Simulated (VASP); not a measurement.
# CaScB2 (P4/mmm) in VASP: further runs

Aim: see how the results for CaScB2 move with the level of theory and the settings. Levels: PBE, LDA. Tasks: relaxation of cell and atoms, relaxation of the atoms.

Everything below comes from runs of VASP 6.6.1. Logs are shortened: lines on timing, memory, paths and dates and some standing lists are left out, and cuts for length are marked.

**1. The structure**

Symmetry: P4/mmm, No. 123, tetragonal system. Conventional cell: a = 3.743 Å, b = 3.743 Å, c = 3.939 Å, α = 90.00°, β = 90.00°, γ = 90.00°. Ca (site symmetry 4/mmm) is surrounded by 4 Sc at 2.65 Å and 8 B at 2.72 Å. Around Sc (site symmetry 4/mmm) lie 4 Ca at 2.65 Å and 8 B at 2.72 Å. Around B (site symmetry mmm) lie 4 B at 2.65 Å and 4 Ca at 2.72 Å and 4 Sc at 2.72 Å.

The cell was built by a generator and needn't be a form met in nature.

**2. Relaxation of cell and atoms, PBE**

The input, INCAR:

```
SYSTEM = CaScB2
ALGO = Normal
EDIFF = 1E-6
EDIFFG = -0.02
ENCUT = 600
GGA = PE
IBRION = 2
ISIF = 3
ISMEAR = 0
LASPH = .TRUE.
LCHARG = .FALSE.
LREAL = .FALSE.
LWAVE = .FALSE.
NELM = 60
NSW = 40
PREC = Accurate
SIGMA = 0.05
```

The input, KPOINTS:

```
k-points
0
G
  7 7 7
  0 0 0
```

The input, POSCAR:

```
CaScB2
1.0
    3.7428099000      0.0000000000      0.0000000000
    0.0000000000      3.7428099000      0.0000000000
    0.0000000000      0.0000000000      3.9392545900
Ca Sc B
1 1 2
Direct
    0.5000000000      0.5000000000      0.0000000000
    0.0000000000      0.0000000000      0.0000000000
    0.5000000000      0.0000000000      0.5000000000
    0.0000000000      0.5000000000      0.5000000000
```

Potentials or basis: VASP PAW PBE potentials, release 64 (Ca_sv, Sc_sv, B).

Started as:

```
> cat potpaw_PBE.64/Ca_sv/POTCAR potpaw_PBE.64/Sc_sv/POTCAR potpaw_PBE.64/B/POTCAR > POTCAR
> mpirun -np 1 vasp_std > vasp.out
```

OUTCAR:

```text
SYSTEM = CaScB2
   EDIFF = 1E-6
   EDIFFG = -0.02
   ENCUT = 600
   GGA = PE
   IBRION = 2
   ISIF = 3
   ISMEAR = 0
   LASPH = .TRUE.
   LREAL = .FALSE.
   NELM = 60
   NSW = 40
   PREC = Accurate

 ion  position               nearest neighbor table
   1  0.500  0.500  0.000-   2 2.65   2 2.65   2 2.65   2 2.65
   2  0.000  0.000  0.000-   1 2.65   1 2.65   1 2.65   1 2.65   4 2.72   3 2.72   4 2.72   4 2.72
                             4 2.72   3 2.72   3 2.72   3 2.72
   3  0.500  0.000  0.500-   2 2.72   2 2.72   2 2.72   2 2.72
   4  0.000  0.500  0.500-   2 2.72   2 2.72   2 2.72   2 2.72

  LATTYP: Found a simple tetragonal cell.
 ALAT       =     3.7428099000
 C/A-ratio  =     1.0524858850

  Lattice vectors:

 A1 = (   3.7428099000,   0.0000000000,   0.0000000000)
 A2 = (   0.0000000000,   3.7428099000,   0.0000000000)
 A3 = (   0.0000000000,   0.0000000000,   3.9392545900)

Analysis of symmetry for initial positions (statically):
=====================================================================
 Subroutine PRICEL returns:
 Original cell was already a primitive cell.

 Routine SETGRP: Setting up the symmetry group for a
 simple tetragonal supercell.

 Subroutine GETGRP returns: Found 16 space group operations
 (whereof 16 operations were pure point group operations)
 out of a pool of 16 trial point group operations.

The static configuration has the point symmetry D_4h.

Analysis of symmetry for dynamics (positions and initial velocities):
=====================================================================
 Subroutine PRICEL returns:
 Original cell was already a primitive cell.

 Routine SETGRP: Setting up the symmetry group for a
 simple tetragonal supercell.

 Subroutine GETGRP returns: Found 16 space group operations
 (whereof 16 operations were pure point group operations)
 out of a pool of 16 trial point group operations.

The dynamic configuration has the point symmetry D_4h.

 Subroutine INISYM returns: Found 16 space group operations
 (whereof 16 operations are pure point group operations),
 and found     1 'primitive' translations

----------------------------------------------------------------------------------------

                                     Primitive cell

  volume of cell :      55.1835

  direct lattice vectors                    reciprocal lattice vectors
     3.742809900  0.000000000  0.000000000     0.267178945  0.000000000  0.000000000
     0.000000000  3.742809900  0.000000000     0.000000000  0.267178945  0.000000000
     0.000000000  0.000000000  3.939254590     0.000000000  0.000000000  0.253855134

  length of vectors
     3.742809900  3.742809900  3.939254590     0.267178945  0.267178945  0.253855134

  position of ions in fractional coordinates (direct lattice)
     0.500000000  0.500000000  0.000000000
     0.000000000  0.000000000  0.000000000
     0.500000000  0.000000000  0.500000000
     0.000000000  0.500000000  0.500000000

  ion indices of the primitive-cell ions
   primitive index   ion index
                 1           1
                 2           2
                 3           3
                 4           4

----------------------------------------------------------------------------------------

 KPOINTS: k-points

Automatic generation of k-mesh.
 Grid dimensions read from file:
 generate k-points for:    7    7    7

 Generating k-lattice:

  Cartesian coordinates                     Fractional coordinates (reciprocal lattice)
     0.038168421  0.000000000  0.000000000     0.142857143  0.000000000  0.000000000
     0.000000000  0.038168421  0.000000000     0.000000000  0.142857143  0.000000000
     0.000000000  0.000000000  0.036265019     0.000000000  0.000000000  0.142857143

  Length of vectors
     0.038168421  0.038168421  0.036265019

  Shift w.r.t. Gamma in fractional coordinates (k-lattice)
     0.000000000  0.000000000  0.000000000

 Subroutine IBZKPT returns following result:
 ===========================================

 Found     40 irreducible k-points:

 Following reciprocal coordinates:
            Coordinates               Weight
  0.000000  0.000000  0.000000      1.000000
  0.142857  0.000000  0.000000      4.000000
  0.285714  0.000000  0.000000      4.000000
  0.428571  0.000000  0.000000      4.000000
  0.142857  0.142857  0.000000      4.000000
  0.285714  0.142857  0.000000      8.000000
[... 16 lines left out ...]
  0.285714  0.000000  0.285714      8.000000
  0.428571  0.000000  0.285714      8.000000
 [... further k-points ...]
   k-points           NKPTS =     40   k-points in BZ     NKDIM =     40   number of bands    NBANDS=     17
   number of dos      NEDOS =    301   number of ions     NIONS =      4
   total plane-waves  NPLWV =  28800
   dimension x,y,z NGX =    30 NGY =   30 NGZ =   32
   dimension x,y,z NGXF=    60 NGYF=   60 NGZF=   64
   ions per type =               1   1   2
   NGX,Y,Z   is equivalent  to a cutoff of  13.33, 13.33, 13.50 a.u.
   NGXF,Y,Z  is equivalent  to a cutoff of  26.65, 26.65, 27.01 a.u.
 SYSTEM =  CaScB2
   PREC   = accura    normal or accurate (medium, high low for compatibility)
   ISTART =      0    job   : 0-new  1-cont  2-samecut
   ICHARG =      2    charge: 1-file 2-atom 10-const
   ISPIN  =      1    spin polarized calculation?
   LNONCOLLINEAR =      F non collinear calculations
   LSORBIT =      F    spin-orbit coupling
   LASPH  =      T    aspherical Exc in radial PAW
   ENCUT  =  600.0 eV  44.10 Ry    6.64 a.u.   7.48  7.48  7.87*2*pi/ulx,y,z
   NELM   =     60;   NELMIN=  2; NELMDL= -5     # of ELM steps
   EDIFF  = 0.1E-05   stopping-criterion for ELM
   LREAL  =      F    real-space projection
   EDIFFG = -.2E-01   stopping-criterion for IOM
   NSW    =     40    number of steps for IOM
   IBRION =      2    ionic relax: 0-MD 1-quasi-New 2-CG
   NFREE  =      1    steps in history (QN), initial steepest desc. (CG)
   ISIF   =      3    stress and relaxation
   ISYM   =      2    0-nonsym 1-usesym 2-fastsym
   POTIM  = 0.5000    time-step for ionic-motion
   TEBEG  =    0.0;   TEEND  =   0.0 temperature during run
   PSTRESS=    0.0 pullay stress
   NELECT =      27.0000    total number of electrons
   NUPDOWN=      -1.0000    fix difference up-down
   EMIN   =  10.00;   EMAX   =-10.00  energy-range for DOS
   EFERMI =   0.00;   METHOD = LEGACY
   ISMEAR =     0;   SIGMA  =   0.05  broadening in eV -4-tet -1-fermi 0-gaus
   EFERMI_NEDOS =   21; number of points for ismear=-14 and -15
   IALGO  =     38    algorithm
   IMIX   =      4    mixing-type and parameters
     AMIX     =   0.40;   BMIX     =  1.00
     AMIX_MAG =   1.60;   BMIX_MAG =  1.00
  volume/ion in A,a.u.               =      13.80        93.10
  Fermi-wavevector in a.u.,A,eV,Ry     =   1.290009  2.437764 22.641787  1.664124
  Thomas-Fermi vector in A             =   2.421867
   LORBIT       =      0    0 simple, 1 ext, 2 COOP (PROOUT), +10 PAW based schemes
   GGA     = PE    functional components
   LHFCALC =     F    Hartree Fock is set to
   AEXX    =    0.0000 exact exchange contribution
   IVDW    =     0    specifies the selected vdW correction
   LEPSILON=     F    determine dielectric tensor
   LRPA    =     F    only Hartree local field effects (RPA)
 conjugate gradient relaxation of ions
 non-spin polarized calculation
 Gauss-broadening in eV      SIGMA  =   0.05
  energy-cutoff  :      600.00
  volume of cell :       55.18
 maximum number of plane-waves:      1872
 NGX is ok and might be reduce to    30
   NGX = 15   NGY = 15   NGZ = 15

--------------------------------------- Ionic step        1  -------------------------------------------

 number of electron      26.9999999 magnetization

 Free energy of the ion-electron system (eV)
  ---------------------------------------------------
  ext. energy  EPLUGINS =         0.00000000
  ---------------------------------------------------
  free energy    TOTEN  =       -18.51007977 eV

  energy without entropy =      -18.50944270  energy(sigma->0) =      -18.50976123

------------------------ aborting loop because EDIFF is reached ----------------------------------------

  FORCE on cell =-STRESS in cart. coord.  units (eV):
  Direction    XX          YY          ZZ          XY          YZ          ZX
  --------------------------------------------------------------------------------------
  -------------------------------------------------------------------------------------
  Total        5.1839442      5.1839442     -6.8086413      0.0000000      0.0000000     -0.0000000
  in kB      150.5085973    150.5085973   -197.6794154      0.0000000      0.0000000     -0.0000000
  external PRESSURE =      34.4459264 kB  Pullay stress =       0.0000000 kB
[... 95 lines left out ...]
  FREE ENERGIE OF THE ION-ELECTRON SYSTEM (eV)
  ---------------------------------------------------
  free  energy   TOTEN  =       -19.6352346353 eV

  energy  without entropy=      -19.6328719659  energy(sigma->0) =      -19.63405330

[... ionic steps 4 to 8 ...]

--------------------------------------- Ionic step        9  -------------------------------------------

 number of electron      26.9999994 magnetization

------------------------ aborting loop because EDIFF is reached ----------------------------------------
[... 71 lines left out ...]
--------------------------------------- Ionic step       11  -------------------------------------------

 number of electron      26.9999995 magnetization

 Free energy of the ion-electron system (eV)
  ---------------------------------------------------
  ext. energy  EPLUGINS =         0.00000000
  ---------------------------------------------------
  free energy    TOTEN  =       -19.78527204 eV

  energy without entropy =      -19.78196079  energy(sigma->0) =      -19.78361641

 E-fermi :   4.5754     XC(G=0): -10.6968

 val. band max:        4.5642923092   @ k =   0.2857   0.0000   0.2857
 cond. band min:       4.5792266298   @ k =   0.0000   0.0000   0.0000
 fundamental gap:      0.0149343206
 Fermi energy:         4.5753999049

 k-point     1 :       0.0000    0.0000    0.0000
  band No.  band energies     occupation
      1     -44.7850      2.00000
      2     -35.0434      2.00000
      3     -23.4241      2.00000
      4     -23.4241      2.00000
      5     -23.2098      2.00000
      6     -16.1737      2.00000
[... 457 lines left out ...]
      4     -23.3956      2.00000
      5     -23.3864      2.00000
      6     -16.3204      2.00000
[... 9 lines left out ...]
     16       5.3402      0.00000
     17       6.9482      0.00000

 [... further k-points ...]

------------------------ aborting loop because EDIFF is reached ----------------------------------------

  FORCE on cell =-STRESS in cart. coord.  units (eV):
  Direction    XX          YY          ZZ          XY          YZ          ZX
  --------------------------------------------------------------------------------------
  -------------------------------------------------------------------------------------
  Total       -0.0421204     -0.0421204      0.0617168      0.0000000      0.0000000      0.0000000
  in kB       -1.1305974     -1.1305974      1.6566058      0.0000000      0.0000000      0.0000000
  external PRESSURE =      -0.2015297 kB  Pullay stress =       0.0000000 kB
[... 19 lines left out ...]
  FREE ENERGIE OF THE ION-ELECTRON SYSTEM (eV)
  ---------------------------------------------------
  free  energy   TOTEN  =       -19.7852720358 eV

  energy  without entropy=      -19.7819607917  energy(sigma->0) =      -19.78361641

 reached required accuracy - stopping structural energy minimisation
```

Wall time 6.6 min (1 thread of Intel Xeon Platinum 8375C at 2.90GHz (Ice Lake), shared host); peak memory 0.22 GiB.

Results:

* Free energy: -19.7853 eV
* Relaxed volume: 14.92 Å³/atom
* Relaxed cell: a = 4.452 Å, b = 4.452 Å, c = 3.011 Å, α = 90.00°, β = 90.00°, γ = 90.00°
* Space group after relaxing (to 0.05 Å): P4/mmm (No. 123)
* Energy gained by relaxing: 318.8 meV/atom
* Ionic steps: 11
* Pressure after relaxing: 0.0 GPa
* Band gap on the k mesh: none (metal or under the smearing width)

The path:
```csv
step,energy change (eV),largest force (eV/Å),pressure (GPa),volume (Å³)
1,0.0000,0.0000,3.44,55.18
2,-0.8167,0.0000,2.47,57.18
3,-1.1252,0.0000,1.96,58.31
4,-0.9646,0.0000,1.35,58.21
5,-1.2050,0.0000,1.63,58.60
6,-1.2637,0.0000,1.37,58.64
7,-1.2705,0.0000,1.51,58.67
8,-1.2701,0.0000,1.45,58.66
9,-1.2732,0.0000,-0.85,60.27
10,-1.2748,0.0000,-0.04,59.69
11,-1.2752,0.0000,-0.02,59.69
```

Final structure:
```
Ca Sc B
1.0
     4.45210    0.00000    0.00000
     0.00000    4.45210    0.00000
     0.00000    0.00000    3.01137
Ca Sc B
1 1 2
Direct
  0.50000 0.50000 0.00000
  0.00000 0.00000 0.00000
  0.50000 0.00000 0.50000
  0.00000 0.50000 0.50000
```

**3. Relaxation of the atoms, LDA**

The input, INCAR:

```
PREC = Accurate ; ENCUT = 520
EDIFF = 1E-6 ; ISMEAR = 0
SIGMA = 0.05 ; LREAL = False
LASPH = True ; NELM = 80
ALGO = Normal ; ISIF = 2
LWAVE = False ; LCHARG = False
IBRION = 2 ; NSW = 60
EDIFFG = -0.02
```

The input, KPOINTS:

```
Automatic mesh
0
Gamma
  7 7 7
```

POSCAR is that of step 2.

Potentials or basis: VASP PAW LDA potentials, release 64 (Ca_sv, Sc_sv, B).

Started as:

```
> cat potpaw_LDA.64/Ca_sv/POTCAR potpaw_LDA.64/Sc_sv/POTCAR potpaw_LDA.64/B/POTCAR > POTCAR
> mpirun -np 1 vasp_std > vasp.out
```

It took 36 s on 1 thread of Intel Xeon Platinum 8375C at 2.90GHz (Ice Lake), shared host; peak memory 0.17 GiB.

The run converged. Its results:

| Item | Value |
| --- | --- |
| Free energy | -21.1522 eV |
| Pressure after relaxing | -3.6 GPa |
| Band gap on the k mesh | none (metal or under the smearing width) |

Stress tensor (GPa, compression positive):
```
  7.40   0.00   0.00
  0.00   7.40   0.00
  0.00   0.00 -25.60
```

Final structure:
```yaml
crystal:
  lattice:
    - [3.74281, 0.00000, 0.00000]
    - [0.00000, 3.74281, 0.00000]
    - [0.00000, 0.00000, 3.93925]
  atoms:
    - { symbol: Ca, position: [0.50000, 0.50000, 0.00000] }
    - { symbol: Sc, position: [0.00000, 0.00000, 0.00000] }
    - { symbol: B, position: [0.50000, 0.00000, 0.50000] }
    - { symbol: B, position: [0.00000, 0.50000, 0.50000] }
```

Levels at points of the mesh, in eV from the Fermi level:
```tsv
k point	band 12	band 13	band 14	band 15	band 16	band 17
(0.00, 0.00, 0.00)	-0.42	-0.42	-0.28	-0.07	1.47	1.47
```

Caveat: the relaxation stopped at its first step, so nothing moved.

**4. For comparison**

An earlier run on the cell as given: functional PBE; potentials or basis VASP PAW PBE potentials, release 64 (Ca_sv, Sc_sv, B); cutoff 520 eV; k mesh 7 × 7 × 7; occupations fermi-dirac, width 0.05 eV; no spin polarisation.

- Pressure: 3.5 GPa
- Band gap on the k mesh: none (metal or under the smearing width)

**5. The runs side by side**

```tsv
task	level	potentials or basis	cell	cutoff (eV)	smearing	gap on the mesh (eV)	pressure (GPa)
relaxation of cell and atoms	PBE	VASP PAW PBE potentials, release 64 (Ca_sv, Sc_sv, B)	relaxed	600	gaussian 0.05 eV	none	0.0
relaxation of the atoms	LDA	VASP PAW LDA potentials, release 64 (Ca_sv, Sc_sv, B)	atoms relaxed	520	gaussian 0.05 eV	none	-3.6
single point	PBE	VASP PAW PBE potentials, release 64 (Ca_sv, Sc_sv, B)	as given	520	fermi-dirac 0.05 eV	none	3.5
```

Alike in all rows: no spin polarisation; k mesh 7 × 7 × 7.

Caveats: the relaxation stopped at its first step, so nothing moved (some runs).

Total energies depend on the potentials used, so only differences within one code and one set of settings carry meaning.
